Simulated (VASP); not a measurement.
# AcN (P6_3mc) in VASP: further runs, part 2 of 2

VASP 6.6.1. Earlier steps stand in the parts before.

## (4) Relaxation of shape and atoms at fixed volume, PBEsol

This run uses another cell than the first one, of 24.33 Å³/atom.

Input file INCAR:

```
SYSTEM = AcN
PREC     = Accurate       ! precision mode
ENCUT    = 600            ! plane-wave cutoff, eV
EDIFF    = 1E-7           ! SCF threshold, eV
ISMEAR   = 0              ! smearing method
SIGMA    = 0.05           ! smearing width, eV
LREAL    = .False.        ! projectors in reciprocal space
LASPH    = .True.         ! aspherical terms in the spheres
NELM     = 100            ! most SCF steps
ALGO     = Normal         ! electronic algorithm
ISIF     = 4              ! what is computed and relaxed
LWAVE    = .False.        ! write WAVECAR
LCHARG   = .False.        ! write CHGCAR
GGA      = PS             ! functional
IBRION   = 2              ! ionic algorithm
NSW      = 60             ! ionic steps
EDIFFG   = -0.01          ! ionic threshold
```

Input file KPOINTS:

```
Automatic mesh
0
Gamma
  10 10 6
  0 0 0
```

Input file POSCAR:

```
AcN
1.0
    4.2382364723      0.0000000000      0.0000000000
   -2.1191182362      3.6704204523      0.0000000000
    0.0000000000      0.0000000000      6.2553213052
Ac N
2 2
Direct
    0.6666666667      0.3333333333      0.0152033061
    0.3333333333      0.6666666667      0.5152033061
    0.6666666667      0.3333333333      0.6099966939
    0.3333333333      0.6666666667      0.1099966939
```

The run is started by

```console
$ cat potpaw_PBE.64/Ac/POTCAR potpaw_PBE.64/N/POTCAR > POTCAR
$ mpirun -np 1 vasp_std > vasp.out
```

Run time: 3.2 min. Hardware: 1 thread of Intel Xeon Platinum 8488C (Sapphire Rapids), shared host; peak memory 0.34 GiB.

The run converged. Its results:

- Free energy: -30.7244 eV
- Energy gained by relaxing: 0.0 meV/atom
- Ionic steps: 2
- Pressure after relaxing: -0.3 GPa
- Largest force after relaxing: 0.008 eV/Å
- Band gap on the k mesh: zero (bands 16 and 17 overlap by 0.09 eV)

Forces on the atoms (eV/Å):
```
Ac   0.000  0.000  0.008
Ac   0.000  0.000  0.008
N    0.000  0.000 -0.008
N    0.000  0.000 -0.008
```

The path:
```tsv
step	energy change (eV)	largest force (eV/Å)	pressure (GPa)	volume (Å³)
1	0.0000	0.0112	-0.30	97.31
2	-0.0001	0.0075	-0.30	97.31
```

Final structure:
```
CELL_PARAMETERS angstrom
4.24087 0.00000 0.00000
-2.12044 3.67270 0.00000
0.00000 0.00000 6.24754
ATOMIC_POSITIONS crystal
Ac 0.66667 0.33333 0.01512
Ac 0.33333 0.66667 0.51512
N 0.66667 0.33333 0.61008
N 0.33333 0.66667 0.11008
```

Levels at points of the mesh, in eV from the Fermi level:
```tsv
k point	band 14	band 15	band 16	band 17	band 18	band 19
(0.00, 0.00, 0.00)	-1.82	-1.82	-0.73	-0.13	2.89	2.89
(0.50, 0.00, 0.00)	-1.27	-0.62	-0.41	1.38	2.15	2.88
(0.00, 0.00, 0.50)	-2.24	-2.24	-2.24	1.60	1.60	4.19
(0.50, 0.00, 0.50)	-1.22	-1.04	-1.04	2.14	2.14	4.05
```

Caveat: the PAW data sets were made with another functional, which shifts forces and pressure a little; spin-orbit coupling is left out, which moves the levels of the heavy elements.

## (5) Single point, PBEsol

This run uses another cell than the first one, of 24.65 Å³/atom.

Input file INCAR:

```
SYSTEM = AcN
PREC = Accurate
ENCUT = 520
EDIFF = 1E-6
ISMEAR = 0
SIGMA = 0.05
LREAL = .FALSE.
LASPH = .TRUE.
NELM = 100
ALGO = Normal
ISIF = 2
LWAVE = .FALSE.
LCHARG = .TRUE.
GGA = PS
LELF = .TRUE.
LVHAR = .TRUE.
NBANDS = 24
```

Input file KPOINTS:

```
regular mesh
0
G
  6 6 4
  0 0 0
```

Input file POSCAR:

```
AcN
1.0
    4.2203984703      0.0000000000      0.0000000000
   -2.1101992352      3.6549722893      0.0000000000
    0.0000000000      0.0000000000      6.3924998318
Ac N
2 2
Direct
    0.6666666667      0.3333333333      0.0110728124
    0.3333333333      0.6666666667      0.5110728124
    0.6666666667      0.3333333333      0.6141271876
    0.3333333333      0.6666666667      0.1141271876
```

The run is started by

```console
$ cat potpaw_PBE.64/Ac/POTCAR potpaw_PBE.64/N/POTCAR > POTCAR
$ mpirun -np 1 vasp_std > vasp.out
```

Wall time 48 s (1 thread of Intel Xeon Platinum 8488C (Sapphire Rapids), shared host); peak memory 0.24 GiB.

The run converged. Its results:

| Property | Result |
| --- | --- |
| Free energy | -30.7118 eV |
| Pressure | -1.1 GPa |
| Largest force | 0.040 eV/Å |
| Band gap on the k mesh | zero (bands 16 and 17 overlap by 0.08 eV) |

Forces on the atoms (eV/Å):
```
Ac   0.000  0.000  0.040
Ac   0.000  0.000  0.040
N    0.000  0.000 -0.040
N    0.000  0.000 -0.040
```

Stress tensor (GPa, compression positive):
```
-0.99  0.00  0.00
 0.00 -0.99  0.00
 0.00  0.00 -1.38
```

Levels at points of the mesh, in eV from the Fermi level:
```
           k point  band 13  band 14  band 15  band 16  band 17  band 18  band 19  band 20
(0.00, 0.00, 0.00)    -1.93    -1.71    -1.71    -0.80    -0.09     2.96     3.06     3.06
(0.50, 0.00, 0.00)    -1.61    -1.23    -0.47    -0.35     1.55     2.29     2.85     2.99
(0.00, 0.00, 0.50)    -2.11    -2.11    -2.11    -2.11     1.64     1.64     4.26     4.26
(0.50, 0.00, 0.50)    -1.05    -1.05    -0.99    -0.99     2.25     2.25     3.93     3.93
```

Caveat: the PAW data sets were made with another functional, which shifts forces and pressure a little; spin-orbit coupling is left out, which moves the levels of the heavy elements.

## (6) Relaxation of shape and atoms at fixed volume, PBEsol

This run uses another cell than the first one, of 24.65 Å³/atom.

Input file INCAR:

```
SYSTEM = AcN
  ALGO = Normal
  EDIFF = 1E-6
  EDIFFG = -0.04
  ENCUT = 600
  GGA = PS
  IBRION = 2
  ISIF = 4
  ISMEAR = 0
  LASPH = .True.
  LCHARG = .False.
  LREAL = .False.
  LWAVE = .False.
  NELM = 100
  NSW = 60
  PREC = Accurate
  SIGMA = 0.05
```

Input file KPOINTS:

```
k-points
0
Gamma
  6 6 4
  0 0 0
```

POSCAR is that of step 5.

Potentials or basis: VASP PAW PBE potentials, release 64 (Ac, N).

The run is started by

```console
$ cat potpaw_PBE.64/Ac/POTCAR potpaw_PBE.64/N/POTCAR > POTCAR
$ mpirun -np 1 vasp_std > vasp.out
```

Wall time 66 s (1 thread of Intel Xeon Platinum 8488C (Sapphire Rapids), shared host); peak memory 0.27 GiB.

The run converged. Its results:

- Free energy: -30.7151 eV
- Pressure after relaxing: -1.2 GPa
- Largest force after relaxing: 0.040 eV/Å
- Band gap on the k mesh: zero (bands 16 and 17 overlap by 0.08 eV)

Forces in eV/Å, atoms in the order of the input:
```
Ac   0.000  0.000  0.040
Ac   0.000  0.000  0.040
N    0.000  0.000 -0.040
N    0.000  0.000 -0.040
```

Stress tensor (GPa, compression positive):
```
-1.04  0.00  0.00
 0.00 -1.04  0.00
 0.00  0.00 -1.43
```

Final structure:
```
CELL_PARAMETERS angstrom
4.22040 0.00000 0.00000
-2.11020 3.65497 0.00000
0.00000 0.00000 6.39250
ATOMIC_POSITIONS crystal
Ac 0.66667 0.33333 0.01107
Ac 0.33333 0.66667 0.51107
N 0.66667 0.33333 0.61413
N 0.33333 0.66667 0.11413
```

Levels at points of the mesh, in eV from the Fermi level:
```csv
k point,band 13,band 14,band 15,band 16,band 17,band 18,band 19,band 20
"(0.00, 0.00, 0.00)",-1.93,-1.71,-1.71,-0.80,-0.09,2.96,3.06,3.06
"(0.50, 0.00, 0.00)",-1.61,-1.23,-0.47,-0.35,1.55,2.29,2.85,2.99
"(0.00, 0.00, 0.50)",-2.11,-2.11,-2.11,-2.11,1.64,1.64,4.26,4.26
"(0.50, 0.00, 0.50)",-1.05,-1.05,-0.99,-0.99,2.25,2.25,3.93,3.93
```

Caveat: the relaxation stopped at its first step, so nothing moved; the PAW data sets were made with another functional, which shifts forces and pressure a little; spin-orbit coupling is left out, which moves the levels of the heavy elements.

## (7) Single point, PBEsol

This run uses another cell than the first one, of 25.95 Å³/atom.

Input file INCAR:

```
SYSTEM = AcN
PREC = Accurate ; ENCUT = 520
EDIFF = 1E-7 ; ISMEAR = 0
SIGMA = 0.05 ; LREAL = .FALSE.
LASPH = .TRUE. ; NELM = 100
ALGO = Normal ; ISIF = 2
LWAVE = .FALSE. ; LCHARG = .TRUE.
GGA = PS ; LELF = .TRUE.
LVHAR = .TRUE. ; NBANDS = 24
```

Input file KPOINTS:

```
regular mesh
0
G
  6 6 4
  0 0 0
```

Input file POSCAR:

```
AcN
1.0
    4.2931782635      0.0000000001      0.0000000000
   -2.1465891318      3.7180014392      0.0000000000
    0.0000000000      0.0000000000      6.5027370096
Ac N
2 2
Direct
    0.6666666667      0.3333333333      0.0110728124
    0.3333333333      0.6666666667      0.5110728124
    0.6666666667      0.3333333333      0.6141271876
    0.3333333333      0.6666666667      0.1141271876
```

Potentials or basis: VASP PAW PBE potentials, release 64 (Ac, N).

The run is started by

```console
$ cat potpaw_PBE.64/Ac/POTCAR potpaw_PBE.64/N/POTCAR > POTCAR
$ mpirun -np 1 vasp_std > vasp.out
```

OUTCAR:

```text
SYSTEM = AcN
   PREC = Accurate
   ENCUT = 520
   EDIFF = 1E-7
   ISMEAR = 0
   LREAL = .FALSE.
   LASPH = .TRUE.
   NELM = 100
   ISIF = 2
   GGA = PS

 ion  position               nearest neighbor table
   1  0.667  0.333  0.011-   4 2.57   4 2.57   4 2.57   3 2.58
   2  0.333  0.667  0.511-   3 2.57   3 2.57   3 2.57   4 2.58
   3  0.667  0.333  0.614-   2 2.57   2 2.57   2 2.57   1 2.58
   4  0.333  0.667  0.114-   1 2.57   1 2.57   1 2.57   2 2.58

  LATTYP: Found a hexagonal cell.
 ALAT       =     4.2931782635
 C/A-ratio  =     1.5146673654

  Lattice vectors:

 A1 = (   4.2931782635,   0.0000000001,   0.0000000000)
 A2 = (  -2.1465891318,   3.7180014392,   0.0000000000)
 A3 = (   0.0000000000,   0.0000000000,   6.5027370096)

Analysis of symmetry for initial positions (statically):
=====================================================================
 Subroutine PRICEL returns:
 Original cell was already a primitive cell.

 Routine SETGRP: Setting up the symmetry group for a
 hexagonal supercell.

 Subroutine GETGRP returns: Found 12 space group operations
 (whereof  6 operations were pure point group operations)
 out of a pool of 24 trial point group operations.

[... 166 lines left out ...]

 val. band max:        4.7549023057   @ k =   0.0000   0.0000   0.0000
 cond. band min:       5.4503004652   @ k =   0.0000   0.0000   0.2500
 fundamental gap:      0.6953981595
 Fermi energy:         4.7571368152

 k-point     1 :       0.0000    0.0000    0.0000
  band No.  band energies     occupation
      1     -29.0340      2.00000
      2     -28.9502      2.00000
      3     -10.2506      2.00000
      4      -8.7707      2.00000
      5      -8.7707      2.00000
      6      -8.5433      2.00000
[... 556 lines left out ...]
     23      10.3233      0.00000
     24      10.3233      0.00000

------------------------ aborting loop because EDIFF is reached ----------------------------------------

  FORCE on cell =-STRESS in cart. coord.  units (eV):
  Direction    XX          YY          ZZ          XY          YZ          ZX
  --------------------------------------------------------------------------------------
  -------------------------------------------------------------------------------------
  Total       -3.1096166     -3.1096166     -3.2329501     -0.0000000      0.0000000      0.0000000
  in kB      -47.9990637    -47.9990637    -49.9027999     -0.0000000      0.0000000      0.0000000
  external PRESSURE =     -48.6336424 kB  Pullay stress =       0.0000000 kB

 VOLUME and BASIS-vectors are now :
 -----------------------------------------------------------------------------
  energy-cutoff  :      520.00
  volume of cell :      103.80
      direct lattice vectors                 reciprocal lattice vectors
     4.293178263  0.000000000  0.000000000     0.232927668  0.134480852  0.000000000
    -2.146589132  3.718001439  0.000000000    -0.000000000  0.268961703  0.000000000
     0.000000000  0.000000000  6.502737010     0.000000000  0.000000000  0.153781400

 POSITION                                       TOTAL-FORCE (eV/Angst)
 -----------------------------------------------------------------------------------
      2.14659      1.23933      0.07200         0.000000      0.000000     -0.012696
     -0.00000      2.47867      3.32337         0.000000     -0.000000     -0.012696
      2.14659      1.23933      3.99351        -0.000000     -0.000000      0.012696
     -0.00000      2.47867      0.74214        -0.000000      0.000000      0.012696
 -----------------------------------------------------------------------------------
    total drift:                                0.000000     -0.000000      0.000505

  FREE ENERGIE OF THE ION-ELECTRON SYSTEM (eV)
  ---------------------------------------------------
  free  energy   TOTEN  =       -30.6135580953 eV

  energy  without entropy=      -30.6130423522  energy(sigma->0) =      -30.61330022
```

OSZICAR:

```text
N       E                     dE             d eps       ncg     rms          rms(c)
DAV:   1     0.366901982724E+03    0.36690E+03   -0.12601E+04  1008   0.122E+03
DAV:   2     0.206361671381E+02   -0.34627E+03   -0.33547E+03  1232   0.350E+02
DAV:   3    -0.349615496601E+02   -0.55598E+02   -0.53049E+02  1872   0.131E+02
DAV:   4    -0.377950140912E+02   -0.28335E+01   -0.28187E+01  1624   0.313E+01
DAV:   5    -0.379558903456E+02   -0.16088E+00   -0.16082E+00  1776   0.666E+00    0.241E+01
DAV:   6    -0.309552809894E+02    0.70006E+01   -0.43636E+01  1240   0.316E+01    0.217E+01
DAV:   7    -0.307727260985E+02    0.18255E+00   -0.68128E+00  1456   0.185E+01    0.119E+01
DAV:   8    -0.306856893865E+02    0.87037E-01   -0.17796E+00  1368   0.693E+00    0.213E+00
DAV:   9    -0.306101093992E+02    0.75580E-01   -0.33196E-01  1488   0.392E+00    0.655E-01
DAV:  10    -0.306148177442E+02   -0.47083E-02   -0.28645E-02  1256   0.930E-01    0.325E-01
DAV:  11    -0.306136738334E+02    0.11439E-02   -0.13411E-02  1808   0.581E-01    0.156E-01
DAV:  12    -0.306136517721E+02    0.22061E-04   -0.13590E-03  1512   0.247E-01    0.883E-02
DAV:  13    -0.306135575587E+02    0.94213E-04   -0.76536E-04  1744   0.144E-01    0.258E-02
DAV:  14    -0.306135590376E+02   -0.14789E-05   -0.62207E-05  1504   0.477E-02    0.987E-03
DAV:  15    -0.306135586341E+02    0.40350E-06   -0.10330E-05  1424   0.171E-02    0.869E-03
DAV:  16    -0.306135581782E+02    0.45594E-06   -0.19246E-06  1640   0.100E-02    0.521E-03
DAV:  17    -0.306135580953E+02    0.82826E-07   -0.29919E-07  1072   0.312E-03
   1 F= -.30613558E+02 E0= -.30613300E+02  d E =-.515743E-03
```

stdout:

```text
POSCAR found type information on POSCAR AcN
 POSCAR found :  2 types and       4 ions
 scaLAPACK will be used
 -----------------------------------------------------------------------------
|                                                                             |
|                                                                             |
|     You enforced a specific xc type in the INCAR file but a different       |
|     I HOPE YOU KNOW WHAT YOU ARE DOING!                                     |
|                                                                             |
 -----------------------------------------------------------------------------

 LDA part: xc-table for (Slater+PW92), standard interpolation
 POSCAR, INCAR and KPOINTS ok, starting setup
 FFT: planning ... GRIDC
 FFT: planning ... GRID_SOFT
 FFT: planning ... GRID
 WAVECAR not read
 entering main loop
```

It took 76 s on 1 thread of Intel Xeon Platinum 8488C (Sapphire Rapids), shared host; peak memory 0.24 GiB.

What came out:

* Free energy: -30.6136 eV
* Pressure: -4.9 GPa
* Largest force: 0.013 eV/Å

Forces in eV/Å, atoms in the order of the input:
```
Ac   0.000  0.000 -0.013
Ac   0.000  0.000 -0.013
N    0.000  0.000  0.013
N    0.000  0.000  0.013
```

Caveat: the PAW data sets were made with another functional, which shifts forces and pressure a little; spin-orbit coupling is left out, which moves the levels of the heavy elements.

## (8) The runs side by side

| task | cell | k mesh | cutoff (eV) | gap on the mesh (eV) | pressure (GPa) | largest force (eV/Å) |
| --- | --- | --- | --- | --- | --- | --- |
| single point | a = 4.328, b = 4.328, c = 7.089 Å, angles 90.0, 90.0, 120.0°, 4 atoms | 6 × 6 × 4 | 520 | 0.20 | -10.0 | 0.22 |
| single point | a = 4.243, b = 4.243, c = 6.242 Å, angles 90.0, 90.0, 120.0°, 4 atoms | 10 × 10 × 6 | 520 | none | -0.3 | 0.01 |
| relaxation of shape and atoms at fixed volume | relaxed from a = 4.238, b = 4.238, c = 6.255 Å, angles 90.0, 90.0, 120.0°, 4 atoms | 10 × 10 × 6 | 600 | none | -0.3 | 0.01 |
| single point | a = 4.220, b = 4.220, c = 6.392 Å, angles 90.0, 90.0, 120.0°, 4 atoms | 6 × 6 × 4 | 520 | none | -1.1 | 0.04 |
| relaxation of shape and atoms at fixed volume | relaxed from a = 4.220, b = 4.220, c = 6.392 Å, angles 90.0, 90.0, 120.0°, 4 atoms | 6 × 6 × 4 | 600 | none | -1.2 | 0.04 |
| single point | a = 4.293, b = 4.293, c = 6.503 Å, angles 90.0, 90.0, 120.0°, 4 atoms | 6 × 6 × 4 | 520 | - | -4.9 | 0.01 |

Alike in all rows: level PBEsol; potentials or basis VASP PAW PBE potentials, release 64 (Ac, N); no spin polarisation; smearing gaussian 0.05 eV.

Caveats: the PAW data sets were made with another functional, which shifts forces and pressure a little; spin-orbit coupling is left out, which moves the levels of the heavy elements; the relaxation stopped at its first step, so nothing moved (at least some runs).

Total energies depend on the potentials used, so only differences within one code and one set of settings carry meaning.
